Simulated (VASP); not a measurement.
Calculation: PBE GGA with D3 dispersion (Becke-Johnson damping), VASP's PBE PAW potentials (set 64) (plane waves; VASP).

VASP input:

KPOINTS:
```
Automatic mesh
0
Gamma
5 5 7
0 0 0
```

### INCAR
```
SYSTEM=TiO2
PREC=Accurate; ENCUT=520; LREAL=.FALSE.
LASPH=.TRUE.
EDIFF=1E-6; NELM=100; ALGO=Normal
LMAXMIX=4
ISMEAR=0; SIGMA=0.05
GGA=PE; IVDW=12
IBRION=2; NSW=60; ISIF=3
EDIFFG=-0.02
LWAVE=.FALSE.; LCHARG=.FALSE.
```

### POSCAR
```
TiO2
1
    4.6059394692     0.0000000000     0.0000000000
   -0.0000000000     4.6059394692     0.0000000000
    0.0000000000     0.0000000000     2.9651840511
Ti O
2 4
Direct
  0.0000000000   0.0000000000   0.0000000000
  0.5000000000   0.5000000000   0.5000000000
  0.3045979198   0.3045979198   0.0000000000
  0.1954020802   0.8045979198   0.5000000000
  0.6954020802   0.6954020802   0.0000000000
  0.8045979198   0.1954020802   0.5000000000
```

POTCAR, in this order: Ti_sv O (PBE.64 set). Program: vasp_std.

Problem. What does the run give for the energy per atom (σ→0), dispersion energy, volume per atom, band gap (on the k-mesh)?

Solution. 
| Item | Value |
|---|---|
| energy per atom (σ→0) | -9.190 eV/atom |
| dispersion energy | -1.481 eV |
| band gap (on the k-mesh) | 1.83 eV |
| volume per atom | 10.48 Å^3/atom |

OSZICAR:
```
...
       N       E                     dE             d eps       ncg     rms          rms(c)
DAV:   1    -0.536608578060E+02   -0.47713E-03   -0.14926E-01  1396   0.383E+00    0.267E-01
DAV:   2    -0.536604849944E+02    0.37281E-03   -0.65222E-03  1552   0.656E-01    0.156E-01
DAV:   3    -0.536601512323E+02    0.33376E-03   -0.84841E-04  1820   0.285E-01    0.495E-02
DAV:   4    -0.536601239309E+02    0.27301E-04   -0.24637E-04  1920   0.127E-01    0.154E-02
DAV:   5    -0.536601234180E+02    0.51291E-06   -0.18129E-05  1692   0.336E-02    0.961E-03
DAV:   6    -0.536601243087E+02   -0.89069E-06   -0.25590E-06  1160   0.166E-02
   2 F= -.55141172E+02 E0= -.55141172E+02  d E =-.586970E-03
```

The structure comes from a measured TiO2 entry (P4_2/mnm) of the Crystallography Open Database, whose conditions weren't checked. This run relaxes it. Symmetry was kept, so distortions that lower it aren't found. The start is the result of an earlier pass.
